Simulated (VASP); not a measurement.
Level of theory: PBEsol GGA, VASP's PBE PAW potentials (set 64) (plane waves; VASP).

The input files of a VASP run:

**INCAR**
```
! general
SYSTEM   =  P
PREC     =  Accurate
ENCUT    =  500
LREAL    =  .FALSE.   ! projection in real space or not
LASPH    =  .TRUE.   ! aspherical one-centre terms

! electronic loop
EDIFF    =  1E-6
NELM     =  100
ALGO     =  Normal   ! blocked Davidson

! smearing
ISMEAR   =  1
SIGMA    =  0.1

! functional
GGA      =  PS

! ions
IBRION   =  2   ! conjugate gradients
NSW      =  40   ! most ionic steps
ISIF     =  3   ! ions, shape and volume
EDIFFG   =  -0.02
PSTRESS  =  200

! output
LWAVE    =  .FALSE.
LCHARG   =  .FALSE.
```

File KPOINTS:
```
Automatic mesh
0
Gamma
10 10 9
0 0 0
```

### POSCAR
```
P
1
    1.6615775911    -4.6283778606    -0.0000000000
    1.6615775911     4.6283778606     0.0000000000
    0.0000000000    -0.0000000000     3.3654219524
P
4
Direct
  0.1191306205   0.8808693795   0.9708142075
  0.3808693795   0.6191306205   0.4708142075
  0.6191306205   0.3808693795   0.5291857925
  0.8808693795   0.1191306205   0.0291857925
```

POTCAR, in this order: P (PBE.64 set). Program: vasp_std.

The run wrote:

OSZICAR:
```
       N       E                     dE             d eps       ncg     rms          rms(c)
DAV:   1     0.566403407186E+02    0.56640E+02   -0.88511E+03  4340   0.123E+03
DAV:   2    -0.189393849781E+02   -0.75580E+02   -0.73528E+02  5708   0.182E+02
DAV:   3    -0.222614390651E+02   -0.33221E+01   -0.32454E+01  5798   0.382E+01
DAV:   4    -0.222966873775E+02   -0.35248E-01   -0.35205E-01  5262   0.443E+00
DAV:   5    -0.222971923741E+02   -0.50500E-03   -0.50482E-03  5900   0.428E-01    0.120E+01
DAV:   6    -0.222030287301E+02    0.94164E-01   -0.70760E-02  5264   0.178E+00    0.704E+00
DAV:   7    -0.221656837107E+02    0.37345E-01   -0.76709E-02  5660   0.190E+00    0.342E-01
DAV:   8    -0.221650533779E+02    0.63033E-03   -0.93598E-03  5180   0.720E-01    0.235E-01
DAV:   9    -0.221649920606E+02    0.61317E-04   -0.50122E-04  5836   0.154E-01    0.126E-01
DAV:  10    -0.221649717547E+02    0.20306E-04   -0.71806E-05  5680   0.559E-02    0.489E-02
DAV:  11    -0.221649722711E+02   -0.51643E-06   -0.11938E-05  5662   0.247E-02    0.988E-03
DAV:  12    -0.221649723564E+02   -0.85256E-07   -0.14679E-06  3190   0.893E-03
   1 F= -.15703398E+02 E0= -.15703460E+02  d E =-.157034E+02
```

**OUTCAR**
```
------------------------ aborting loop because EDIFF is reached ----------------------------------------
  FORCE on cell =-STRESS in cart. coord.  units (eV):
  Direction    XX          YY          ZZ          XY          YZ          ZX
  --------------------------------------------------------------------------------------
  Total        6.3956493      6.4308752      6.5380148      0.0000000      0.0000000      0.0000000
  in kB      197.9594653    199.0497847    202.3659923      0.0000000      0.0000000      0.0000000
  external PRESSURE =      -0.2082526 kB  Pullay stress =     200.0000000 kB
  volume of cell :       51.76
      direct lattice vectors                 reciprocal lattice vectors
     1.661577591 -4.628377861  0.000000000     0.300918839 -0.108029209  0.000000000
     1.661577591  4.628377861  0.000000000     0.300918839  0.108029209  0.000000000
     0.000000000  0.000000000  3.365421952     0.000000000  0.000000000  0.297139561
 POSITION                                       TOTAL-FORCE (eV/Angst)
 -----------------------------------------------------------------------------------
      1.66158      3.52561      3.26720         0.000000      0.000273      0.007702
      1.66158      1.10276      1.58449         0.000000     -0.000273      0.007702
      1.66158     -1.10276      1.78093         0.000000      0.000273     -0.007702
      1.66158     -3.52561      0.09822         0.000000     -0.000273     -0.007702
 -----------------------------------------------------------------------------------
    total drift:                               -0.000000      0.000000      0.000000
  FREE ENERGIE OF THE ION-ELECTRON SYSTEM (eV)
  ---------------------------------------------------
  free  energy   TOTEN  =       -22.1649723564 eV

  energy  without entropy=      -22.1651595363  energy(sigma->0) =      -22.16503475
  enthalpy is  TOTEN    =       -15.7033977048 eV   P V=        6.4615746516

 reached required accuracy - stopping structural energy minimisation
```
(Selected blocks of OUTCAR.)

The relaxation has no dispersion term. That matters most for the layer spacing of black phosphorus at ambient pressure, and less here, where the pressure pushes the layers together.

The compound is P in the black structure. It was relaxed first under an external pressure of 20 GPa. Real phosphorus has left the black structure for a simple cubic one at this pressure, so the cell is a hypothetical compressed one, kept in the black structure's symmetry.
